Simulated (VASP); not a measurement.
A convergence study with VASP on PbO (litharge): a few settings are varied, all else stays as given below, so the limit is that of these other settings.

```yaml
crystal:
  lattice:
    - [3.98000, 0.00000, 0.00000]
    - [0.00000, 3.98000, 0.00000]
    - [0.00000, 0.00000, 5.02000]
  atoms:
    - { symbol: Pb, position: [0.50000, 0.00000, 0.76500] }
    - { symbol: Pb, position: [0.00000, 0.50000, 0.23500] }
    - { symbol: O, position: [0.50000, 0.50000, 0.00000] }
    - { symbol: O, position: [0.00000, 0.00000, 0.00000] }
```

Method: PBE GGA, VASP's PBE PAW potentials (set 64) (plane waves; VASP). The last row used: 700 eV cut-off, 12×12×10 Γ-centred mesh, second-order Methfessel-Paxton smearing of 0.40 eV, potentials Pb_d O.

Gaps are read on the run's mesh, which can miss a band edge.

| setting | E (eV/atom) | pressure (GPa) | largest force (eV/Å) | gap on the mesh (eV) | irreducible k-points |
|---|---|---|---|---|---|
| ISMEAR = -1, SIGMA = 0.01, 3×3×2 mesh | -5.3574 | 4.65 | 0.508 | 1.956 | 6 |
| ISMEAR = -1, SIGMA = 0.1, 3×3×2 mesh | -5.3574 | 4.65 | 0.508 | 1.956 | 6 |
| ISMEAR = 0, SIGMA = 0.01, 3×3×2 mesh | -5.3574 | 4.65 | 0.508 | 1.956 | 6 |
| ISMEAR = 0, SIGMA = 0.2, 3×3×2 mesh | -5.3574 | 4.65 | 0.508 | 1.956 | 6 |
| ISMEAR = 1, SIGMA = 0.05, 3×3×2 mesh | -5.3574 | 4.65 | 0.508 | 1.956 | 6 |
| ISMEAR = 1, SIGMA = 0.2, 3×3×2 mesh | -5.3573 | 4.65 | 0.508 | 1.956 | 6 |
| ISMEAR = 2, SIGMA = 0.05, 3×3×2 mesh | -5.3574 | 4.65 | 0.508 | 1.956 | 6 |
| ISMEAR = 2, SIGMA = 0.2, 3×3×2 mesh | -5.3573 | 4.65 | 0.508 | 1.956 | 6 |
| ISMEAR = -1, SIGMA = 0.01, 6×6×5 mesh | -5.3568 | 4.67 | 0.469 | 1.268 | 30 |
| ISMEAR = -1, SIGMA = 0.2, 6×6×5 mesh | -5.3563 | 4.67 | 0.474 | 1.270 | 30 |
| ISMEAR = 0, SIGMA = 0.01, 6×6×5 mesh | -5.3568 | 4.67 | 0.469 | 1.268 | 30 |
| ISMEAR = 0, SIGMA = 0.4, 6×6×5 mesh | -5.3568 | 4.67 | 0.470 | 1.268 | 30 |
| ISMEAR = 1, SIGMA = 0.05, 6×6×5 mesh | -5.3568 | 4.67 | 0.469 | 1.268 | 30 |
| ISMEAR = 1, SIGMA = 0.4, 6×6×5 mesh | -5.3566 | 4.66 | 0.472 | 1.269 | 30 |
| ISMEAR = 2, SIGMA = 0.05, 6×6×5 mesh | -5.3568 | 4.67 | 0.469 | 1.268 | 30 |
| ISMEAR = 2, SIGMA = 0.4, 6×6×5 mesh | -5.3565 | 4.67 | 0.470 | 1.268 | 30 |
| ISMEAR = -1, SIGMA = 0.05, 12×12×10 mesh | -5.3568 | 4.67 | 0.470 | 1.256 | 168 |
| ISMEAR = -1, SIGMA = 0.2, 12×12×10 mesh | [?] | 4.67 | 0.474 | [?] | 168 |
| ISMEAR = 0, SIGMA = 0.1, 12×12×10 mesh | -5.3568 | 4.67 | 0.470 | 1.256 | 168 |
| ISMEAR = 0, SIGMA = 0.4, 12×12×10 mesh | -5.3568 | 4.67 | 0.470 | 1.256 | 168 |
| ISMEAR = 1, SIGMA = 0.1, 12×12×10 mesh | -5.3568 | 4.67 | 0.470 | 1.256 | 168 |
| ISMEAR = 1, SIGMA = 0.4, 12×12×10 mesh | -5.3566 | 4.65 | 0.474 | 1.256 | 168 |
| ISMEAR = 2, SIGMA = 0.1, 12×12×10 mesh | -5.3568 | 4.67 | 0.470 | 1.256 | 168 |
| ISMEAR = 2, SIGMA = 0.4, 12×12×10 mesh | -5.3566 | 4.67 | 0.473 | 1.256 | 168 |

Task: Complete the blanks.

Result: 
- ISMEAR = -1, SIGMA = 0.2, 12×12×10 mesh, E (eV/atom): -5.3564
- ISMEAR = -1, SIGMA = 0.2, 12×12×10 mesh, gap on the mesh (eV): 1.257

Left out are rungs that failed or repeat a setting and relaxations that didn't move; long series are thinned to 24 rows.

The compound is PbO in the litharge structure. The cell was not relaxed at this level, forces remain on its atoms.
